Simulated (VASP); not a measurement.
Here is the system:

```yaml
crystal:
  lattice:
    - [1.53853, -2.66481, 0.00000]
    - [1.53853, 2.66481, 0.00000]
    - [0.00000, 0.00000, 5.05198]
  atoms:
    - { symbol: Si, position: [0.66667, 0.33333, 0.49964] }
    - { symbol: Si, position: [0.33333, 0.66667, 0.99964] }
    - { symbol: C, position: [0.66667, 0.33333, 0.87536] }
    - { symbol: C, position: [0.33333, 0.66667, 0.37536] }
```

Method: PBEsol GGA, VASP's PBE PAW potentials (set 64) (plane waves; VASP 6.6.1). Run with 600 eV cut-off, 8×8×4 Γ-centred mesh, Gaussian smearing of 0.050 eV, potentials Si C.

Each relaxation starts from this cell; other phases were not tried.

Problem. The cell is relaxed at 2 GPa. What happens?

Solution. The volume per atom goes from 10.36 to 10.26 Å³ (-0.9 %), and the cell becomes a = b = 3.0677 Å, c = 5.0349 Å, α = β = 90.00°, γ = 120.00°, space group P6_3mc.

Problem. The cell is relaxed at 30 GPa. What happens?

Solution. The volume per atom goes from 10.36 to 9.28 Å³ (-10.4 %), and the cell becomes a = b = 2.968 Å, c = 4.865 Å, α = β = 90.00°, γ = 120.00°, space group P6_3mc.

Failed runs are left out, and for metals the shear rows, which the mesh's noise covers.

The compound is SiC in the wurtzite structure, the rare 2H polytype.
